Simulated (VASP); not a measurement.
# Zr3PdSe4 (Im-3m) in VASP: further runs, part 2 of 2

VASP 6.6.1. The steps go on from the part before.

**3. Relaxation of cell and atoms, PBE**

This run uses another cell than the first one, of 29.77 Å³/atom, 1.191 times its volume.

Input file INCAR:

```
PREC = Normal ; ENCUT = 520
EDIFF = 1E-4 ; ISMEAR = 0
SIGMA = 0.15 ; LREAL = F
LASPH = T ; NELM = 60
ALGO = Fast ; ISIF = 3
LWAVE = F ; LCHARG = F
GGA = PE ; IBRION = 2
NSW = 24 ; EDIFFG = -0.08
```

Input file KPOINTS:

```
regular mesh
0
Gamma
  3 3 3
```

Input file POSCAR:

```
Zr3PdSe4
1.0
    6.1984562000      0.0000000000      0.0000000000
    0.0000000000      6.1984562000      0.0000000000
    0.0000000000      0.0000000000      6.1984562000
Zr Pd Se
3 1 4
Direct
    0.0000000000      0.0000000000      0.5000000000
    0.0000000000      0.5000000000      0.0000000000
    0.5000000000      0.0000000000      0.0000000000
    0.0000000000      0.0000000000      0.0000000000
    0.2074369900      0.2074369900      0.2074369900
    0.2074369900      0.7925630100      0.7925630100
    0.7925630100      0.2074369900      0.7925630100
    0.7925630100      0.7925630100      0.2074369900
```

Potentials or basis: VASP PAW PBE potentials, release 64 (Zr_sv, Pd, Se).

Run with:

```bash
$ cat potpaw_PBE.64/Zr_sv/POTCAR potpaw_PBE.64/Pd/POTCAR potpaw_PBE.64/Se/POTCAR > POTCAR
$ mpirun -np 1 vasp_std > vasp.out
```

OUTCAR:

```text
PREC = Normal
   ENCUT = 520
   EDIFF = 1E-4
   ISMEAR = 0
   LREAL = F
   LASPH = T
   NELM = 60
   ISIF = 3
   GGA = PE
   IBRION = 2
   NSW = 24
   EDIFFG = -0.08

 ion  position               nearest neighbor table
   1  0.000  0.000  0.500-   5 2.57   6 2.57   7 2.57   8 2.57   4 3.10   4 3.10
   2  0.000  0.500  0.000-   5 2.57   6 2.57   7 2.57   8 2.57   4 3.10   4 3.10
   3  0.500  0.000  0.000-   5 2.57   6 2.57   7 2.57   8 2.57   4 3.10   4 3.10
   4  0.000  0.000  0.000-   5 2.23   6 2.23   7 2.23   8 2.23   2 3.10   3 3.10   1 3.10   1 3.10
                             2 3.10   3 3.10
   5  0.207  0.207  0.207-   4 2.23   2 2.57   3 2.57   1 2.57
   6  0.207  0.793  0.793-   4 2.23   2 2.57   3 2.57   1 2.57
   7  0.793  0.207  0.793-   4 2.23   2 2.57   3 2.57   1 2.57
   8  0.793  0.793  0.207-   4 2.23   2 2.57   3 2.57   1 2.57

  LATTYP: Found a simple cubic cell.
 ALAT       =     6.1984562000

  Lattice vectors:

 A1 = (   6.1984562000,   0.0000000000,   0.0000000000)
 A2 = (   0.0000000000,   6.1984562000,   0.0000000000)
 A3 = (   0.0000000000,   0.0000000000,   6.1984562000)

Analysis of symmetry for initial positions (statically):
=====================================================================
 Subroutine PRICEL returns:
 Original cell was already a primitive cell.

 Routine SETGRP: Setting up the symmetry group for a
 simple cubic supercell.

 Subroutine GETGRP returns: Found 24 space group operations
 (whereof 24 operations were pure point group operations)
 out of a pool of 48 trial point group operations.

The static configuration has the point symmetry T_d .

Analysis of symmetry for dynamics (positions and initial velocities):
=====================================================================
 Subroutine PRICEL returns:
 Original cell was already a primitive cell.

 Routine SETGRP: Setting up the symmetry group for a
 simple cubic supercell.

 Subroutine GETGRP returns: Found 24 space group operations
 (whereof 24 operations were pure point group operations)
 out of a pool of 48 trial point group operations.

The dynamic configuration has the point symmetry T_d .

 Subroutine INISYM returns: Found 24 space group operations
 (whereof 24 operations are pure point group operations),
 and found     1 'primitive' translations

----------------------------------------------------------------------------------------

                                     Primitive cell

  volume of cell :     238.1500

  direct lattice vectors                    reciprocal lattice vectors
     6.198456200  0.000000000  0.000000000     0.161330494  0.000000000  0.000000000
     0.000000000  6.198456200  0.000000000     0.000000000  0.161330494  0.000000000
     0.000000000  0.000000000  6.198456200     0.000000000  0.000000000  0.161330494

  length of vectors
     6.198456200  6.198456200  6.198456200     0.161330494  0.161330494  0.161330494

  position of ions in fractional coordinates (direct lattice)
     0.000000000  0.000000000  0.500000000
     0.000000000  0.500000000  0.000000000
     0.500000000  0.000000000  0.000000000
     0.000000000  0.000000000  0.000000000
     0.207436990  0.207436990  0.207436990
     0.207436990  0.792563010  0.792563010
     0.792563010  0.207436990  0.792563010
     0.792563010  0.792563010  0.207436990

  ion indices of the primitive-cell ions
   primitive index   ion index
[... 23 lines left out ...]

  Length of vectors
     0.053776831  0.053776831  0.053776831

  Shift w.r.t. Gamma in fractional coordinates (k-lattice)
     0.000000000  0.000000000  0.000000000

 Subroutine IBZKPT returns following result:
 ===========================================

 Found      4 irreducible k-points:

 Following reciprocal coordinates:
            Coordinates               Weight
  0.000000  0.000000  0.000000      1.000000
  0.333333  0.000000  0.000000      6.000000
  0.333333  0.333333  0.000000     12.000000
  0.333333  0.333333  0.333333      8.000000
   k-points           NKPTS =      4   k-points in BZ     NKDIM =      4   number of bands    NBANDS=     42
   number of dos      NEDOS =    301   number of ions     NIONS =      8
   total plane-waves  NPLWV =  46656
   dimension x,y,z NGX =    36 NGY =   36 NGZ =   36
   dimension x,y,z NGXF=    72 NGYF=   72 NGZF=   72
   ions per type =               3   1   4
   NGX,Y,Z   is equivalent  to a cutoff of   9.66,  9.66,  9.66 a.u.
   NGXF,Y,Z  is equivalent  to a cutoff of  19.31, 19.31, 19.31 a.u.
 SYSTEM =  unknown system
   PREC   = normal    normal or accurate (medium, high low for compatibility)
   ISTART =      0    job   : 0-new  1-cont  2-samecut
   ICHARG =      2    charge: 1-file 2-atom 10-const
   ISPIN  =      1    spin polarized calculation?
   LNONCOLLINEAR =      F non collinear calculations
   LSORBIT =      F    spin-orbit coupling
   LASPH  =      T    aspherical Exc in radial PAW
   ENCUT  =  520.0 eV  38.22 Ry    6.18 a.u.  11.53 11.53 11.53*2*pi/ulx,y,z
   NELM   =     60;   NELMIN=  2; NELMDL= -5     # of ELM steps
   EDIFF  = 0.1E-03   stopping-criterion for ELM
   LREAL  =      F    real-space projection
   EDIFFG = -.8E-01   stopping-criterion for IOM
   NSW    =     24    number of steps for IOM
   IBRION =      2    ionic relax: 0-MD 1-quasi-New 2-CG
   NFREE  =      1    steps in history (QN), initial steepest desc. (CG)
   ISIF   =      3    stress and relaxation
   ISYM   =      2    0-nonsym 1-usesym 2-fastsym
   POTIM  = 0.5000    time-step for ionic-motion
   TEBEG  =    0.0;   TEEND  =   0.0 temperature during run
   PSTRESS=    0.0 pullay stress
   NELECT =      70.0000    total number of electrons
   NUPDOWN=      -1.0000    fix difference up-down
   EMIN   =  10.00;   EMAX   =-10.00  energy-range for DOS
   EFERMI =   0.00;   METHOD = LEGACY
   ISMEAR =     0;   SIGMA  =   0.15  broadening in eV -4-tet -1-fermi 0-gaus
   EFERMI_NEDOS =   21; number of points for ismear=-14 and -15
   IALGO  =     68    algorithm
   IMIX   =      4    mixing-type and parameters
     AMIX     =   0.40;   BMIX     =  1.00
     AMIX_MAG =   1.60;   BMIX_MAG =  1.00
  volume/ion in A,a.u.               =      29.77       200.89
  Fermi-wavevector in a.u.,A,eV,Ry     =   1.088489  2.056946 16.120290  1.184808
  Thomas-Fermi vector in A             =   2.224671
   LORBIT       =      0    0 simple, 1 ext, 2 COOP (PROOUT), +10 PAW based schemes
   GGA     = PE    functional components
   LHFCALC =     F    Hartree Fock is set to
   AEXX    =    0.0000 exact exchange contribution
   IVDW    =     0    specifies the selected vdW correction
   LEPSILON=     F    determine dielectric tensor
   LRPA    =     F    only Hartree local field effects (RPA)
 conjugate gradient relaxation of ions
 non-spin polarized calculation
 RMM-DIIS sequential band-by-band and
 Gauss-broadening in eV      SIGMA  =   0.15
  energy-cutoff  :      520.00
  volume of cell :      238.15
 maximum number of plane-waves:      6443
   NGX = 23   NGY = 23   NGZ = 23

--------------------------------------- Ionic step        1  -------------------------------------------

 number of electron      70.0000036 magnetization

 Free energy of the ion-electron system (eV)
  ---------------------------------------------------
  ext. energy  EPLUGINS =         0.00000000
  ---------------------------------------------------
  free energy    TOTEN  =       -47.08975599 eV

  energy without entropy =      -46.97290653  energy(sigma->0) =      -47.03133126

------------------------ aborting loop because EDIFF is reached ----------------------------------------

  FORCE on cell =-STRESS in cart. coord.  units (eV):
  Direction    XX          YY          ZZ          XY          YZ          ZX
  --------------------------------------------------------------------------------------
  -------------------------------------------------------------------------------------
  Total       18.1245096     18.1245096     18.1245096     -0.0000000     -0.0000000      0.0000000
  in kB      121.9343978    121.9343978    121.9343978     -0.0000000     -0.0000000      0.0000000
  external PRESSURE =     121.9343978 kB  Pullay stress =       0.0000000 kB
[... 484 lines left out ...]
     41       7.8068      0.00000
     42       7.8068      0.00000

[... ionic steps 4 to 19 ...]

--------------------------------------- Ionic step       20  -------------------------------------------

 number of electron      70.0000017 magnetization

------------------------ aborting loop because EDIFF is reached ----------------------------------------
[... 79 lines left out ...]
--------------------------------------- Ionic step       22  -------------------------------------------

 number of electron      70.0000003 magnetization

 Free energy of the ion-electron system (eV)
  ---------------------------------------------------
  ext. energy  EPLUGINS =         0.00000000
  ---------------------------------------------------
  free energy    TOTEN  =       -51.78130751 eV

  energy without entropy =      -51.71085601  energy(sigma->0) =      -51.74608176

 E-fermi :   6.5376     XC(G=0): -10.0949

 val. band max:        6.4613590380   @ k =   0.0000   0.0000   0.0000
 cond. band min:       6.5638430851   @ k =   0.3333   0.0000   0.0000
 fundamental gap:      0.1024840471
 Fermi energy:         6.5376027625
[... 213 lines left out ...]
  FREE ENERGIE OF THE ION-ELECTRON SYSTEM (eV)
  ---------------------------------------------------
  free  energy   TOTEN  =       -51.7813075085 eV

  energy  without entropy=      -51.7108560110  energy(sigma->0) =      -51.74608176

 reached required accuracy - stopping structural energy minimisation
```

Wall time 4.9 min (1 thread of Intel Xeon 6975P-C (Granite Rapids), shared host); peak memory 0.24 GiB.

What came out:

* Free energy: -51.7813 eV
* Relaxed volume: 23.75 Å³/atom
* Relaxed cell: a = 5.749 Å, b = 5.749 Å, c = 5.749 Å, α = 90.00°, β = 90.00°, γ = 90.00°
* Space group after relaxing (to 0.05 Å): P-43m (No. 215)
* Energy gained by relaxing: 586.4 meV/atom
* Ionic steps: 22
* Pressure after relaxing: 0.0 GPa
* Largest force after relaxing: 0.015 eV/Å
* Band gap on the k mesh: none (metal or under the smearing width)

Forces in eV/Å, atoms in the order of the input:
```
Zr   0.000  0.000  0.000
Zr   0.000  0.000  0.000
Zr   0.000  0.000  0.000
Pd   0.000  0.000  0.000
Se  -0.009 -0.009 -0.009
Se  -0.009  0.009  0.009
Se   0.009 -0.009  0.009
Se   0.009  0.009 -0.009
```

The path:
```
step  energy change (eV)  largest force (eV/Å)  pressure (GPa)  volume (Å³)
   1              0.0000                5.7043           12.19       238.15
   2             -0.1293                0.9820           -9.84       325.08
   3             -2.4705                1.0990           -3.42       275.33
   4             -2.4808                1.2466           -2.91       273.17
   5             -2.4815                1.3298           -2.61       272.00
   6             -3.0252                1.2229           -1.50       257.43
   7             -3.7896                1.3890            4.40       216.87
   8             -4.0839                0.8441            2.07       217.37
   9             -4.2852                0.2047           -1.12       218.13
  10             -4.2979                0.0545           -1.94       218.35
  11             -4.3534                0.0610           -1.50       213.95
  12             -4.4832                0.3385            0.27       201.10
  13             -4.4665                0.2316            6.20       176.97
  14             -4.5397                0.5574            1.63       194.05
  15             -4.5823                0.5851            3.70       185.38
  16             -4.5962                0.4907            3.67       184.20
  17             -4.6010                0.3115            3.89       182.38
  18             -4.6020                0.3709            3.96       182.90
  19             -4.6228                0.3171            3.36       183.76
  20             -4.6684                0.1726            1.93       186.33
  21             -4.6876                0.0918           -0.76       191.56
  22             -4.6916                0.0154           -0.03       190.02
```

Final structure:
```
Zr Pd Se
1.0
     5.74906    0.00000    0.00000
     0.00000    5.74906    0.00000
     0.00000    0.00000    5.74906
Zr Pd Se
3 1 4
Direct
  0.00000 0.00000 0.50000
  0.00000 0.50000 0.00000
  0.50000 0.00000 0.00000
  0.00000 0.00000 0.00000
  0.29494 0.29494 0.29494
  0.29494 0.70506 0.70506
  0.70506 0.29494 0.70506
  0.70506 0.70506 0.29494
```

Caveat: the volume moved by over 15 % at a fixed basis, so the end points are rough; the relaxation stopped at a loose force limit of 0.08 eV/Å, so its end isn't a converged minimum.

**4. Relaxation of cell and atoms, PBE**

This run uses another cell than the first one, of 19.98 Å³/atom, 0.800 times its volume.

INCAR is that of step 3.

Input file KPOINTS:

```
regular mesh
0
Gamma
  4 4 1
```

Input file POSCAR:

```
Zr3PdSe4
1.0
    3.1919187900      0.0000000000      0.0000000000
    0.0000000000      3.1919187900      0.0000000000
    0.0000000000      0.0000000000     15.6897493900
Zr Pd Se
3 1 4
Direct
    0.5000000000      0.5000000000      0.2561091800
    0.5000000000      0.5000000000      0.5000000000
    0.5000000000      0.5000000000      0.7438908200
    0.5000000000      0.5000000000      0.0000000000
    0.0000000000      0.0000000000      0.8634241200
    0.0000000000      0.0000000000      0.1365758800
    0.0000000000      0.0000000000      0.3780686600
    0.0000000000      0.0000000000      0.6219313400
```

Run with:

```bash
$ cat potpaw_PBE.64/Zr_sv/POTCAR potpaw_PBE.64/Pd/POTCAR potpaw_PBE.64/Se/POTCAR > POTCAR
$ mpirun -np 1 vasp_std > vasp.out
```

Wall time 2.8 min (1 thread of Intel Xeon 6975P-C (Granite Rapids), shared host); peak memory 0.2 GiB.

It converged, with:

```yaml
Free_energy: -51.9005 eV
Relaxed_volume: 19.09 Å³/atom
Relaxed_cell: a = 3.381 Å, b = 3.381 Å, c = 13.362 Å, α = 90.00°, β = 90.00°, γ = 90.00°
Space_group_after_relaxing_to_0.05_Å: P4/mmm (No. 123)
Energy_gained_by_relaxing: 288.3 meV/atom
Ionic_steps: 16
Pressure_after_relaxing: 0.2 GPa
Largest_force_after_relaxing: 0.055 eV/Å
Band_gap_on_the_k_mesh: none (metal or under the smearing width)
```

Forces on the atoms (eV/Å):
```
Zr   0.000  0.000 -0.038
Zr   0.000  0.000  0.000
Zr   0.000  0.000  0.038
Pd   0.000  0.000  0.000
Se   0.000  0.000 -0.025
Se   0.000  0.000  0.025
Se   0.000  0.000 -0.055
Se   0.000  0.000  0.055
```

The path:
| step | energy change (eV) | largest force (eV/Å) | pressure (GPa) | volume (Å³) |
| --- | --- | --- | --- | --- |
| 1 | 0.0000 | 0.8706 | -1.93 | 159.85 |
| 2 | -1.9830 | 1.0456 | 0.62 | 153.04 |
| 3 | -2.0625 | 1.2023 | 1.71 | 151.38 |
| 4 | -2.1903 | 0.7313 | -1.20 | 155.69 |
| 5 | -2.1983 | 0.5573 | -2.20 | 157.37 |
| 6 | -2.2516 | 0.5204 | 0.65 | 153.59 |
| 7 | -2.2557 | 0.4292 | 0.13 | 154.35 |
| 8 | -2.2745 | 0.2974 | -0.05 | 154.20 |
| 9 | -2.2889 | 0.1347 | -0.22 | 153.91 |
| 10 | -2.3016 | 0.1065 | -0.09 | 153.34 |
| 11 | -2.3053 | 0.0932 | 0.10 | 152.75 |
| 12 | -2.3054 | 0.0853 | 0.08 | 152.81 |
| 13 | -2.3045 | 0.0990 | 0.20 | 153.08 |
| 14 | -2.3054 | 0.0808 | -0.03 | 152.86 |
| 15 | -2.3054 | 0.0853 | -0.05 | 152.83 |
| 16 | -2.3065 | 0.0550 | 0.20 | 152.76 |

Final structure:
```yaml
crystal:
  lattice:
    - [3.38111, 0.00000, 0.00000]
    - [0.00000, 3.38111, 0.00000]
    - [0.00000, 0.00000, 13.36223]
  atoms:
    - { symbol: Zr, position: [0.50000, 0.50000, 0.24061] }
    - { symbol: Zr, position: [0.50000, 0.50000, 0.50000] }
    - { symbol: Zr, position: [0.50000, 0.50000, 0.75939] }
    - { symbol: Pd, position: [0.50000, 0.50000, 0.00000] }
    - { symbol: Se, position: [0.00000, 0.00000, 0.86700] }
    - { symbol: Se, position: [0.00000, 0.00000, 0.13300] }
    - { symbol: Se, position: [0.00000, 0.00000, 0.37873] }
    - { symbol: Se, position: [0.00000, 0.00000, 0.62127] }
```

Levels at points of the mesh, in eV from the Fermi level:
```tsv
k point	band 32	band 33	band 34	band 35	band 36	band 37	band 38	band 39
(0.00, 0.00, 0.00)	-1.60	-1.36	-1.03	-0.32	-0.17	-0.17	1.06	2.01
(0.50, 0.00, 0.00)	-0.81	-0.80	-0.59	-0.32	-0.31	1.04	1.45	1.53
(0.50, 0.50, 0.00)	-0.56	-0.35	-0.29	-0.10	1.16	1.16	1.77	1.77
```

Caveat: the k mesh is coarse (spacing up to 0.49 Å⁻¹), so the values aren't converged; the relaxation stopped at a loose force limit of 0.08 eV/Å, so its end isn't a converged minimum.

**5. Summary**

| k mesh | mesh quality | gap on the mesh (eV) | pressure (GPa) | relaxed volume (Å³/atom) | largest force (eV/Å) |
| --- | --- | --- | --- | --- | --- |
| 3 × 3 × 3 | coarse | none | -0.5 | 18.64 | - |
| 3 × 3 × 3 | not flagged | none | 0.0 | 23.75 | 0.02 |
| 4 × 4 × 1 | coarse | none | 0.2 | 19.09 | 0.05 |

Alike in all rows: task relaxation of cell and atoms; level PBE; potentials or basis VASP PAW PBE potentials, release 64 (Zr_sv, Pd, Se); no spin polarisation; cell relaxed; cutoff (eV) 520; smearing gaussian 0.15 eV.

Caveats: some runs use coarse meshes; the relaxation stopped at a loose force limit of 0.08 eV/Å, so its end isn't a converged minimum; the volume moved by over 15 % at a fixed basis, so the end points are rough (some runs).

Total energies depend on the potentials used, so only differences within one code and one set of settings carry meaning.
